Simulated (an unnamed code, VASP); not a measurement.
# InGa7N8 in two plane-wave programs

Aim: how closely do two programs agree when they are given the same cell, functional and k mesh? The cell is taken from a series of runs on this material, whose earlier steps may have relaxed, scaled, displaced or heated it; both programs get it as it stands.

Main program and level: unnamed code; plane waves, with VASP 6.6.1 beside it; r2SCAN.

## (1) Set-up

It takes space group P3m1 (No. 156, trigonal). Conventional cell: a = 6.463 Å, b = 6.463 Å, c = 5.254 Å, α = 90.00°, β = 90.00°, γ = 120.00°. Nearest to In lie 4 N at 1.98 Å. Ga has 4 N at 1.98 Å nearest. Nearest to Ga lie 4 N at 1.98 Å. N has 3 Ga at 1.98 Å and 1 In at 1.98 Å nearest. Nearest to N lie 1 In at 1.98 Å and 3 Ga at 1.98 Å. Farther neighbours and most contacts between anions are not listed.

Coordinates:

```cif
data_structure
_symmetry_space_group_name_H-M 'P 1'
_symmetry_Int_Tables_number 1
_cell_length_a 6.4629
_cell_length_b 6.4629
_cell_length_c 5.2540
_cell_angle_alpha 90.000
_cell_angle_beta 90.000
_cell_angle_gamma 120.000
_cell_volume 190.05
loop_
_atom_site_label
_atom_site_type_symbol
_atom_site_fract_x
_atom_site_fract_y
_atom_site_fract_z
_atom_site_occupancy
In1 In 0.16667 0.33333 0.00000 1
Ga2 Ga 0.33333 0.16667 0.50000 1
Ga3 Ga 0.16667 0.83333 0.00000 1
Ga4 Ga 0.33333 0.66667 0.50000 1
Ga5 Ga 0.66667 0.33333 0.00000 1
Ga6 Ga 0.83333 0.16667 0.50000 1
Ga7 Ga 0.66667 0.83333 0.00000 1
Ga8 Ga 0.83333 0.66667 0.50000 1
N9 N 0.33333 0.16667 0.12391 1
N10 N 0.16667 0.33333 0.62391 1
N11 N 0.33333 0.66667 0.12391 1
N12 N 0.16667 0.83333 0.62391 1
N13 N 0.83333 0.16667 0.12391 1
N14 N 0.66667 0.33333 0.62391 1
N15 N 0.83333 0.66667 0.12391 1
N16 N 0.66667 0.83333 0.62391 1
```

## (2) VASP: relaxation of cell and atoms, r2SCAN

The relaxed volume is the usual yardstick between codes: in a stiff, nearly cubic crystal its relative difference is about their pressure difference at one cell divided by the bulk modulus.

Lines of VASP's logs that name or quote its potential files are left out.

INCAR

```
SYSTEM = InGa7N8
PREC = Accurate
ENCUT = 660
EDIFF = 1E-07
NELM = 120
ISMEAR = -1
SIGMA = 0.02
LREAL = .FALSE.
ALGO = Normal
METAGGA = R2SCAN
LASPH = .TRUE.
NBANDS = 89
LORBIT = 11
LWAVE = .FALSE.
LCHARG = .FALSE.
ISIF = 3
IBRION = 2
NSW = 80
EDIFFG = -0.005
GGA_COMPAT = .FALSE.
NELMIN = 4
EFERMI = MIDGAP
LMIXTAU = .TRUE.
KPAR = 4
```

POSCAR

```
InGa7N8
1.0
    6.4628863600      0.0000000000      0.0000000000
   -3.2314431800      5.5970237700      0.0000000000
    0.0000000000      0.0000000000      5.2540084300
In Ga N
1 7 8
Direct
    0.1666666700      0.3333333300      0.0000000000
    0.3333333367      0.1666666633      0.5000000000
    0.1666666700      0.8333333300      0.0000000000
    0.3333333367      0.6666666633      0.5000000000
    0.6666666700      0.3333333300      0.0000000000
    0.8333333367      0.1666666633      0.5000000000
    0.6666666700      0.8333333300      0.0000000000
    0.8333333367      0.6666666633      0.5000000000
    0.3333333367      0.1666666633      0.1239072100
    0.1666666700      0.3333333300      0.6239072100
    0.3333333367      0.6666666633      0.1239072100
    0.1666666700      0.8333333300      0.6239072100
    0.8333333367      0.1666666633      0.1239072100
    0.6666666700      0.3333333300      0.6239072100
    0.8333333367      0.6666666633      0.1239072100
    0.6666666700      0.8333333300      0.6239072100
```

KPOINTS

```
Automatic mesh
0
Gamma
5 5 5
0 0 0
```

Potentials, in the order of the species: In_d, Ga_d and N (PBE family, release 64).

The run is started by

```
> mpirun -np 4 vasp_std
```

Numbers of over 12 decimals in the logs are rounded to 6 here.

What it wrote:

```text
[banner, memory and clock lines left out]
running    4 mpi-ranks, on    1 nodes
 distrk:  each k-point on    1 cores,    4 groups
 distr:  one band on    1 cores,    1 groups

 POSCAR found type information on POSCAR InGaN
 POSCAR found :  3 types and      16 ions
|                                                                             |
|               ----> ADVICE to this user running VASP <----                  |
|                                                                             |
|     You enforced a specific xc type in the INCAR file but a different       |
|     [... a line on the potential file left out ...]
|     I HOPE YOU KNOW WHAT YOU ARE DOING!                                     |
|                                                                             |

 LDA part: xc-table for (None), standard interpolation
 POSCAR, INCAR and KPOINTS ok, starting setup
 FFT: planning ... GRIDC
 FFT: planning ... GRID_SOFT
 FFT: planning ... GRID
 WAVECAR not read
 entering main loop
       N       E                     dE             d eps       ncg     rms          rms(c)
DAV:   1     0.225611025152E+04    0.22561E+04   -0.69466E+04  3830   0.347E+03
DAV:   2     0.409910438822E+03   -0.18462E+04   -0.17225E+04  3382   0.102E+03
DAV:   3    -0.147039282074E+03   -0.55695E+03   -0.52180E+03  4022   0.335E+02
DAV:   4    -0.218594747015E+03   -0.71555E+02   -0.69617E+02  3932   0.121E+02
DAV:   5    -0.224682457274E+03   -0.60877E+01   -0.60282E+01  4980   0.350E+01    0.262E+01
DAV:   6    -0.189384763631E+03    0.35298E+02   -0.43383E+01  5201   0.614E+01    0.112E+01
DAV:   7    -0.181260742144E+03    0.81240E+01   -0.99557E+00  3850   0.136E+01    0.509E+00
DAV:   8    -0.188089155980E+03   -0.68284E+01   -0.33323E+00  4474   0.141E+01    0.373E+00
DAV:   9    -0.183236922030E+03    0.48522E+01   -0.12907E+00  4003   0.724E+00    0.679E-01
DAV:  10    -0.183833112679E+03   -0.59619E+00   -0.71294E-01  3994   0.636E+00    0.866E-01
DAV:  11    -0.183617042030E+03    0.21607E+00   -0.13469E-01  3950   0.315E+00    0.764E-01
DAV:  12    -0.183890644673E+03   -0.27360E+00   -0.56661E-02  3764   0.152E+00    0.429E-01
DAV:  13    -0.183996427801E+03   -0.10578E+00   -0.31689E-02  3819   0.125E+00    0.180E-01
DAV:  14    -0.183996900880E+03   -0.47308E-03   -0.62084E-03  4100   0.932E-01    0.133E-01
[...]
DAV:  24    -0.184006491557E+03    0.52145E-05   -0.27776E-05  5236   0.833E-02    0.327E-02
DAV:  25    -0.184006490921E+03    0.63586E-06   -0.73782E-06  3828   0.290E-02    0.233E-02
DAV:  26    -0.184006488912E+03    0.20085E-05   -0.35435E-06  3916   0.140E-02    0.109E-02
DAV:  27    -0.184006489937E+03   -0.10249E-05   -0.92771E-07  3668   0.562E-03    0.585E-03
DAV:  28    -0.184006488251E+03    0.16865E-05   -0.32303E-07  2972   0.482E-03    0.111E-03
DAV:  29    -0.184006488366E+03   -0.11533E-06   -0.18332E-07  2236   0.271E-03    0.161E-03
DAV:  30    -0.184006487954E+03    0.41198E-06   -0.40912E-08  1972   0.228E-03    0.102E-03
DAV:  31    -0.184006487985E+03   -0.30734E-07   -0.22638E-08  1948   0.113E-03
   1 F= -.18400649E+03 E0= -.18400649E+03  d E =-.184006E+03
[... from here on, the cycles between the ionic steps are left out ...]
   8 F= -.18492344E+03 E0= -.18492344E+03  d E =-.128941E-02
   9 F= -.18492367E+03 E0= -.18492367E+03  d E =-.151716E-02
  10 F= -.18492424E+03 E0= -.18492424E+03  d E =-.573781E-03
  11 F= -.18492426E+03 E0= -.18492426E+03  d E =-.592959E-03
  12 F= -.18492440E+03 E0= -.18492440E+03  d E =-.140884E-03
  13 F= -.18492441E+03 E0= -.18492441E+03  d E =-.145640E-03
  14 F= -.18492441E+03 E0= -.18492441E+03  d E =-.144628E-03
 curvature:  -0.58 expect dE=-0.390E-04 dE for cont linesearch -0.216E-07
 trial: gam= 0.24387 g(F)=  0.459E-04 g(S)=  0.210E-04 ort =-0.407E-05 (trialstep = 0.101E+01)
 search vector abs. value=  0.915E-04
 bond charge predicted
       N       E                     dE             d eps       ncg     rms          rms(c)
DAV:   1    -0.184924410776E+03   -0.38752E-05   -0.15520E-02  4235   0.628E-01    0.694E-02
DAV:   2    -0.184924455884E+03   -0.45108E-04   -0.12148E-03  3898   0.306E-01    0.306E-02
DAV:   3    -0.184924448730E+03    0.71539E-05   -0.20813E-04  5472   0.130E-01    0.150E-02
DAV:   4    -0.184924455746E+03   -0.70168E-05   -0.27856E-05  4578   0.425E-02    0.112E-02
DAV:   5    -0.184924452530E+03    0.32161E-05   -0.54842E-06  5445   0.170E-02    0.426E-03
DAV:   6    -0.184924452171E+03    0.35912E-06   -0.53140E-06  3537   0.131E-02    0.180E-03
DAV:   7    -0.184924454049E+03   -0.18773E-05   -0.87686E-07  3198   0.633E-03    0.975E-04
DAV:   8    -0.184924453273E+03    0.77559E-06   -0.92408E-08  2500   0.416E-03    0.582E-04
DAV:   9    -0.184924453012E+03    0.26091E-06   -0.32060E-08  2118   0.252E-03    0.213E-04
DAV:  10    -0.184924452899E+03    0.11278E-06   -0.17931E-08  1910   0.117E-03    0.128E-04
DAV:  11    -0.184924452919E+03   -0.19456E-07   -0.75338E-09  1858   0.130E-03
  15 F= -.18492445E+03 E0= -.18492445E+03  d E =-.459695E-04
 trial-energy change:   -0.000046  1 .order   -0.000033   -0.000067    0.000002
 step:   1.0010(harm=  0.9879)  dis= 0.00084  next Energy=  -184.924453 (dE=-0.460E-04)
 reached required accuracy - stopping structural energy minimisation
```

Hardware: 4 MPI ranks of Intel Xeon 6975P-C (Granite Rapids), shared host.

OUTCAR, selected parts (step 2):

```text
ion  position               nearest neighbor table
   1  0.167  0.333  0.000-  10 1.98  13 1.98  11 1.98   9 1.98   6 3.22   6 3.22   4 3.22   4 3.22
                             2 3.22   2 3.22   5 3.23   5 3.23   3 3.23   3 3.23   7 3.23   7 3.23
   2  0.333  0.167  0.500-   9 1.98  14 1.98  12 1.98  10 1.98   1 3.22   1 3.22
   3  0.167  0.833  0.000-  12 1.98  15 1.98   9 1.98  11 1.98   1 3.23   1 3.23
   4  0.333  0.667  0.500-  11 1.98  16 1.98  10 1.98  12 1.98   1 3.22   1 3.22
   5  0.667  0.333  0.000-  14 1.98   9 1.98  15 1.98  13 1.98   1 3.23   1 3.23
   6  0.833  0.167  0.500-  13 1.98  10 1.98  16 1.98  14 1.98   1 3.22   1 3.22
   7  0.667  0.833  0.000-  16 1.98  11 1.98  13 1.98  15 1.98   1 3.23   1 3.23
   8  0.833  0.667  0.500-  15 1.98  12 1.98  14 1.98  16 1.98
   9  0.333  0.167  0.124-   2 1.98   5 1.98   3 1.98   1 1.98
  10  0.167  0.333  0.624-   1 1.98   6 1.98   4 1.98   2 1.98
  11  0.333  0.667  0.124-   4 1.98   7 1.98   1 1.98   3 1.98
  12  0.167  0.833  0.624-   3 1.98   8 1.98   2 1.98   4 1.98
  13  0.833  0.167  0.124-   6 1.98   1 1.98   7 1.98   5 1.98
  14  0.667  0.333  0.624-   5 1.98   2 1.98   8 1.98   6 1.98
  15  0.833  0.667  0.124-   8 1.98   3 1.98   5 1.98   7 1.98
  16  0.667  0.833  0.624-   7 1.98   4 1.98   6 1.98   8 1.98

  LATTYP: Found a hexagonal cell.
 ALAT       =     6.4628863600
 C/A-ratio  =     0.8129507680

 Subroutine GETGRP returns: Found  6 space group operations
 (whereof  2 operations were pure point group operations)

The static configuration has the point symmetry C_1h.
 The point group associated with its full space group is C_3v.

 Found     19 irreducible k-points:

   k-points           NKPTS =     19   k-points in BZ     NKDIM =     19   number of bands    NBANDS=     89

   dimension x,y,z NGX =    54 NGY =   54 NGZ =   48
   dimension x,y,z NGXF=   108 NGYF=  108 NGZF=   96

   ENCUT  =  660.0 eV  48.51 Ry    6.96 a.u.  13.54 13.54 11.01*2*pi/ulx,y,z

   NELECT =     144.0000    total number of electrons

 k-points in reciprocal lattice and weights: Automatic mesh
   0.00000000  0.00000000  0.00000000       0.008
   0.20000000  0.00000000  0.00000000       0.048
   0.40000000  0.00000000  0.00000000       0.048
   0.20000000  0.20000000  0.00000000       0.048
   0.40000000  0.20000000  0.00000000       0.048
   0.00000000  0.00000000  0.20000000       0.016
   0.20000000  0.00000000  0.20000000       0.048
   0.00000000  0.20000000  0.20000000       0.048
   0.40000000  0.00000000  0.20000000       0.048
[...]
0.20000000  0.20000000  0.40000000       0.096
   0.40000000  0.20000000  0.40000000       0.096

 average (electrostatic) potential at core
       1 -99.6567       2 -68.1313       3 -68.0635       4 -68.1313       5 -68.0635
       6 -68.1313       7 -68.0635       8 -68.1922       9 -64.6159      10 -64.7475
      11 -64.6159      12 -64.8206      13 -64.6159      14 -64.8206      15 -64.8313
      16 -64.8206

 E-fermi :   6.2296

 k-point     1 :       0.0000    0.0000    0.0000
  band No.  band energies     occupation
    ...
     68       4.4373      2.00000
     69       4.4373      2.00000
     70       5.2015      2.00000
     71       5.3122      2.00000
     72       5.3122      2.00000
     73       7.1471      0.00000
     74       9.6935      0.00000
     75      10.6122      0.00000
     76      10.6122      0.00000
     77      10.7946      0.00000
    ...

 k-point     2 :       0.2000    0.0000    0.0000
  band No.  band energies     occupation
    ...
     68       4.0515      2.00000
     69       4.4199      2.00000
     70       4.5053      2.00000
     71       5.1120      2.00000
     72       5.2322      2.00000
     73       7.9320      0.00000
     74      10.2516      0.00000
     75      10.5329      0.00000
     76      11.0034      0.00000
     77      11.1071      0.00000
    ...

 k-point     3 :       0.4000    0.0000    0.0000
  band No.  band energies     occupation
    ...
     68       3.6373      2.00000
     69       4.2559      2.00000
     70       4.6046      2.00000
     71       4.8028      2.00000
     72       5.0166      2.00000
     73       9.0821      0.00000
     74      10.0108      0.00000
     75      11.1851      0.00000
     76      11.2853      0.00000
     77      11.2989      0.00000
    ...

  Total        0.0180555      0.0180555      0.0031792      0.0000000     -0.0000000      0.0000000
  in kB        0.1517427      0.1517427      0.0267189      0.0000000     -0.0000000      0.0000000
  external PRESSURE =       0.1100681 kB  Pullay stress =       0.0000000 kB

  energy-cutoff  :      660.00
  volume of cell :      190.64
      direct lattice vectors                 reciprocal lattice vectors
     6.469875085 -0.000000000  0.000000000     0.154562490  0.089236695 -0.000000000
    -3.234937542  5.603076183 -0.000000000     0.000000000  0.178473390 -0.000000000
    -0.000000000  0.000000000  5.258851187     0.000000000  0.000000000  0.190155599

 POSITION                                       TOTAL-FORCE (eV/Angst)
 -----------------------------------------------------------------------------------
      0.00000      1.86769      5.25270        -0.000000      0.000000     -0.000580
      1.64706      0.91676      2.62471        -0.001327      0.000766     -0.003235
     -1.61387      4.67131      0.00924        -0.003063     -0.001769     -0.000129
      0.00000      3.76955      2.62471        -0.000000     -0.001532     -0.003235
      3.23494      1.86354      0.00924         0.000000      0.003537     -0.000129
      4.82281      0.91676      2.62471         0.001327      0.000766     -0.003235
      1.61387      4.67131      0.00924         0.003063     -0.001769     -0.000129
      3.23494      3.73538      2.64046        -0.000000      0.000000     -0.001379
      1.72051      0.87436      0.68488        -0.000217      0.000126     -0.000821
      0.00000      1.86769      3.10663        -0.000000      0.000000      0.001685
      0.00000      3.85436      0.68488        -0.000000     -0.000251     -0.000821
     -1.62337      4.66582      3.29732        -0.001400     -0.000808      0.002741
      4.74937      0.87436      0.68488         0.000217      0.000126     -0.000821
      3.23494      1.87450      3.29732        -0.000000      0.001616      0.002741
      3.23494      3.73538      0.65889        -0.000000      0.000000      0.004605
      1.62337      4.66582      3.29732         0.001400     -0.000808      0.002741
 -----------------------------------------------------------------------------------
    total drift:                               -0.000078      0.000053      0.045500

  FREE ENERGIE OF THE ION-ELECTRON SYSTEM (eV)
  ---------------------------------------------------
  free  energy   TOTEN  =      -184.9244529188 eV

  energy  without entropy=     -184.9244529188  energy(sigma->0) =     -184.92445292

 reached required accuracy - stopping structural energy minimisation

 total charge
# of ion       s       p       d       tot
------------------------------------------
    1        0.766   0.900  10.035  11.701
    2        0.750   0.853  10.181  11.785
    3        0.752   0.869  10.190  11.812
    4        0.750   0.853  10.181  11.785
    5        0.752   0.869  10.190  11.812
    6        0.750   0.853  10.181  11.785
    7        0.752   0.869  10.190  11.812
    8        0.747   0.831  10.168  11.745
    9        1.233   2.543   0.000   3.776
   10        1.233   2.509   0.000   3.742
   11        1.233   2.543   0.000   3.776
   12        1.229   2.513   0.000   3.742
   13        1.233   2.543   0.000   3.776
   14        1.229   2.513   0.000   3.742
   15        1.229   2.503   0.000   3.732
   16        1.229   2.513   0.000   3.742
--------------------------------------------------
tot         15.868  27.077  81.318 124.262

[... 3 further parts left out ...]
```

(Part 1 of 2 ends here.)

[Lines on the potential files, build, host, timing and source positions are cut from VASP's logs without a mark.]

[Logs are printed without paths, hosts, clocks, repeated set-up lines and the standing remarks that a program may print on its own settings, such as how far it seeks lower states.]

[Hosts, paths, dates, database ids (printed as entryN), source tags and the programs' standing remarks are cut or masked in the printed files.]

[VASP runs that did not converge can be left out without a line of their own.]
